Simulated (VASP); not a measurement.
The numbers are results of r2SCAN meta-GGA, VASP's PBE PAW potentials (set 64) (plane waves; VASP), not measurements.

Input for VASP

**POSCAR**
```
Sb
1
    3.4622794740    -1.9969539672    -0.0678480726
    3.4622794740     1.9969539672    -0.0678480726
    2.3748152918     0.0000000000     3.2155921179
Sb
2
Direct
  0.2500592371   0.2500592371   0.2500592400
  0.7499407629   0.7499407629   0.7499407600
```

**KPOINTS**
```
Automatic
0
G
 11 11 11
```

**INCAR**
```
SYSTEM = Sb
PREC = Accurate
ENCUT = 500
EDIFF = 1E-6
NELM = 100
ALGO = Normal
LREAL = .FALSE.
LASPH = .TRUE.
ISMEAR = 1
SIGMA = 0.1
METAGGA = R2SCAN
LMIXTAU = .TRUE.
LMAXMIX = 4
LWAVE = .FALSE.
LCHARG = .FALSE.
IBRION = 2
ISIF = 3
NSW = 40
EDIFFG = -0.02
PSTRESS = 450
```

POTCAR, in this order: Sb (PBE.64 set). Program: vasp_std.

The run wrote:

**OSZICAR**
```
       N       E                     dE             d eps       ncg     rms          rms(c)
DAV:   1     0.141005812725E+00    0.14101E+00   -0.39873E+03  2628   0.918E+02
DAV:   2    -0.494774149297E+02   -0.49618E+02   -0.48668E+02  3550   0.141E+02
DAV:   3    -0.511567167835E+02   -0.16793E+01   -0.16523E+01  3324   0.305E+01
DAV:   4    -0.511724053782E+02   -0.15689E-01   -0.15669E-01  3299   0.295E+00
DAV:   5    -0.511724979387E+02   -0.92561E-04   -0.92547E-04  3359   0.230E-01    0.394E+00
DAV:   6    -0.501892227251E+02    0.98328E+00   -0.26213E-01  2702   0.428E+00    0.296E+00
DAV:   7    -0.511761031972E+02   -0.98688E+00   -0.28950E-01  2665   0.494E+00    0.159E+00
DAV:   8    -0.502746278347E+02    0.90148E+00   -0.23152E-01  2651   0.497E+00    0.235E-01
DAV:   9    -0.502634296773E+02    0.11198E-01   -0.11168E-02  2795   0.108E+00    0.535E-01
DAV:  10    -0.502638493871E+02   -0.41971E-03   -0.10612E-04  3575   0.108E-01    0.513E-01
DAV:  11    -0.502797710198E+02   -0.15922E-01   -0.94543E-03  2647   0.103E+00    0.581E-02
DAV:  12    -0.502795013179E+02    0.26970E-03   -0.65820E-04  3367   0.209E-01    0.114E-01
DAV:  13    -0.502801810501E+02   -0.67973E-03   -0.14091E-04  2679   0.133E-01    0.740E-02
DAV:  14    -0.502801265046E+02    0.54545E-04   -0.26604E-05  2695   0.684E-02    0.281E-02
DAV:  15    -0.502803147372E+02   -0.18823E-03   -0.46529E-05  2665   0.752E-02    0.114E-02
DAV:  16    -0.502803374936E+02   -0.22756E-04   -0.95786E-06  2688   0.352E-02    0.145E-02
DAV:  17    -0.502803391969E+02   -0.17032E-05   -0.16211E-06  2354   0.147E-02    0.101E-02
DAV:  18    -0.502803396240E+02   -0.42711E-06   -0.31477E-07  1382   0.626E-03
   1 F= -.37610727E+02 E0= -.37610003E+02  d E =-.376107E+02
       N       E                     dE             d eps       ncg     rms          rms(c)
DAV:   1    -0.450168874313E+02    0.52635E+01   -0.31078E+01  3123   0.389E+01    0.615E+00
DAV:   2    -0.447528917284E+02    0.26400E+00   -0.69512E-01  3092   0.744E+00    0.370E+00
DAV:   3    -0.445246688652E+02    0.22822E+00   -0.24448E-01  2682   0.425E+00    0.546E-01
DAV:   4    -0.446356799194E+02   -0.11101E+00   -0.11299E-01  2967   0.248E+00    0.133E-01
DAV:   5    -0.446363056271E+02   -0.62571E-03   -0.30123E-03  3008   0.502E-01    0.105E-01
DAV:   6    -0.446378026541E+02   -0.14970E-02   -0.34373E-03  2945   0.484E-01    0.281E-02
DAV:   7    -0.446380539572E+02   -0.25130E-03   -0.41804E-04  2692   0.266E-01    0.135E-02
DAV:   8    -0.446376562142E+02    0.39774E-03   -0.32116E-04  2705   0.284E-01    0.164E-02
DAV:   9    -0.446380815335E+02   -0.42532E-03   -0.18086E-04  2685   0.211E-01    0.112E-02
DAV:  10    -0.446381002867E+02   -0.18753E-04   -0.10896E-05  2962   0.308E-02    0.186E-03
DAV:  11    -0.446381006203E+02   -0.33361E-06   -0.25286E-07  1579   0.651E-03
   2 F= -.35454084E+02 E0= -.35454069E+02  d E =0.215664E+01
       N       E                     dE             d eps       ncg     rms          rms(c)
DAV:   1    -0.498117803135E+02   -0.51737E+01   -0.17522E+01  3054   0.262E+01    0.464E+00
DAV:   2    -0.496730756899E+02    0.13870E+00   -0.76308E-01  2845   0.674E+00    0.307E+00
DAV:   3    -0.495645247298E+02    0.10855E+00   -0.19926E-01  2706   0.362E+00    0.552E-01
DAV:   4    -0.496580826315E+02   -0.93558E-01   -0.98339E-02  2766   0.249E+00    0.133E-01
DAV:   5    -0.496607775190E+02   -0.26949E-02   -0.45015E-03  2824   0.576E-01    0.500E-02
DAV:   6    -0.496604814079E+02    0.29611E-03   -0.34393E-04  2799   0.208E-01    0.220E-02
DAV:   7    -0.496608987831E+02   -0.41738E-03   -0.23739E-04  2677   0.202E-01    0.189E-02
DAV:   8    -0.496609047149E+02   -0.59317E-05   -0.32060E-06  3041   0.165E-02    0.172E-02
DAV:   9    -0.496609013254E+02    0.33894E-05   -0.92273E-07  1460   0.909E-03    0.181E-02
DAV:  10    -0.496609446924E+02   -0.43367E-04   -0.78330E-06  2666   0.398E-02    0.134E-02
DAV:  11    -0.496609450851E+02   -0.39263E-06   -0.33713E-07  1373   0.682E-03
   3 F= -.37763373E+02 E0= -.37763036E+02  d E =-.152646E+00
       N       E                     dE             d eps       ncg     rms          rms(c)
DAV:   1    -0.495860870986E+02    0.74858E-01   -0.12371E-02  3003   0.703E-01    0.117E-01
DAV:   2    -0.495860308747E+02    0.56224E-04   -0.36554E-04  2828   0.170E-01    0.725E-02
DAV:   3    -0.495859688384E+02    0.62036E-04   -0.11852E-04  2667   0.985E-02    0.732E-03
DAV:   4    -0.495860171952E+02   -0.48357E-04   -0.35328E-05  2720   0.442E-02    0.456E-03
DAV:   5    -0.495860173438E+02   -0.14856E-06   -0.77937E-07  1607   0.804E-03
   4 F= -.37765542E+02 E0= -.37765222E+02  d E =-.154815E+00
       N       E                     dE             d eps       ncg     rms          rms(c)
DAV:   1    -0.495636414003E+02    0.22376E-01   -0.10771E-03  3014   0.208E-01    0.309E-02
DAV:   2    -0.495636366163E+02    0.47840E-05   -0.35251E-05  2822   0.579E-02    0.189E-02
DAV:   3    -0.495636330862E+02    0.35301E-05   -0.14197E-05  2665   0.413E-02    0.228E-03
DAV:   4    -0.495636396907E+02   -0.66046E-05   -0.53151E-06  2677   0.251E-02    0.169E-03
DAV:   5    -0.495636396705E+02    0.20294E-07   -0.11175E-07  1355   0.335E-03
   5 F= -.37765663E+02 E0= -.37765347E+02  d E =-.154936E+00
```

### OUTCAR
```
------------------------ aborting loop because EDIFF is reached ----------------------------------------
  FORCE on cell =-STRESS in cart. coord.  units (eV):
  Direction    XX          YY          ZZ          XY          YZ          ZX
  --------------------------------------------------------------------------------------
  Total       11.8241295     11.7881079     11.7921175      0.0000000      0.0000000      0.0118693
  in kB      450.9975102    449.6235686    449.7765055      0.0000000      0.0000000      0.4527208
  external PRESSURE =       0.1325281 kB  Pullay stress =     450.0000000 kB
  volume of cell :       42.01
      direct lattice vectors                 reciprocal lattice vectors
     3.381368309 -1.949936043 -0.066050158     0.145765878 -0.256418667 -0.107673924
     3.381368309  1.949936043 -0.066050158     0.145765878  0.256418667 -0.107673924
     2.319507548  0.000000000  3.140082958     0.006132232  0.000000000  0.313933184
 POSITION                                       TOTAL-FORCE (eV/Angst)
 -----------------------------------------------------------------------------------
      2.27108      0.00000      0.75217        -0.006305      0.000000     -0.002088
      6.81117      0.00000      2.25582         0.006305      0.000000      0.002088
 -----------------------------------------------------------------------------------
    total drift:                               -0.000000      0.000000     -0.000000
  FREE ENERGIE OF THE ION-ELECTRON SYSTEM (eV)
  ---------------------------------------------------
  free  energy   TOTEN  =       -49.5636396705 eV

  energy  without entropy=      -49.5626919614  energy(sigma->0) =      -49.56332377
  enthalpy is  TOTEN    =       -37.7656626090 eV   P V=       11.7979770614

 reached required accuracy - stopping structural energy minimisation
```
(Selected blocks of OUTCAR.)

CONTCAR:
```
Sb
   1.00000000000000
     3.3813683088725432   -1.9499360429606052   -0.0660501584715041
     3.3813683088725432    1.9499360429606052   -0.0660501584715041
     2.3195075484155558    0.0000000000000000    3.1400829581684055
  Sb
     2
Direct
     0.2500567203482474    0.2500567203482474    0.2500567232847338
     0.7499432796517524    0.7499432796517524    0.7499432767152662
```

### OUTCAR
```
 val. band max:       12.3961995753   @ k =   0.3636   0.3636   0.3636

 cond. band min:      12.4499441249   @ k =  -0.0909   0.4545   0.0909


 Fermi energy:        12.4429193411

 k-point     1 :       0.0000    0.0000    0.0000
  band No.  band energies     occupation
      1      -4.0495      2.00000
      2       9.7234      2.00000
      3       9.7504      2.00000
      4       9.7505      2.00000
      5      10.8171      2.00000
      6      16.6998      0.00000
      7      16.6999      0.00000
      8      16.7072      0.00000
      9      16.8778      0.00000

 k-point     2 :       0.0909   -0.0000   -0.0000
  band No.  band energies     occupation
      1      -3.9174      2.00000
      2       8.2021      2.00000
      3       9.7418      2.00000
      4       9.7650      2.00000
      5      12.0061      2.00000
      6      15.9901      0.00000
      7      15.9942      0.00000
      8      16.3676      0.00000
      9      16.7141      0.00000

 k-point     3 :       0.1818   -0.0000   -0.0000
  band No.  band energies     occupation
      1      -3.5215      2.00000
      2       6.1535      2.00000
      3       9.8088      2.00000
      4       9.8297      2.00000
      5      12.8661     -0.00000
      6      14.7240      0.00000
      7      14.7249      0.00000
      8      15.6177      0.00000
      9      17.1447      0.00000

 k-point     4 :       0.2727   -0.0000   -0.0000
  band No.  band energies     occupation
      1      -2.8628      2.00000
      2       4.1525      2.00000
      3       9.9747      2.00000
      4       9.9926      2.00000
      5      13.0687     -0.00000
      6      13.4773     -0.00000
      7      13.4793     -0.00000
      8      14.8028      0.00000
      9      18.4957      0.00000

 k-point     5 :       0.3636   -0.0000   -0.0000
  band No.  band energies     occupation
      1      -1.9438      2.00000
      2       2.3012      2.00000
      3      10.2879      2.00000
...
```

Energy and stress use the plane-wave basis of the starting cell. Unless said otherwise, spin-orbit coupling is left out, though it shifts the bands of the heavy elements here.

The crystal is Sb, set up in the A7 structure and relaxed under an external pressure of 45 GPa. Here A7 has all but lost its distortion: the atoms sit almost at 1/4 and 3/4, which is nearly simple cubic. Real antimony is body-centred cubic at this pressure, so this is a hypothetical phase, not the stable one. It is a metal: the "val. band max" and "cond. band min" lines are only the levels of the k-mesh next to the Fermi energy, not the edges of a gap. Symmetry was kept, so distortions that lower it aren't found.
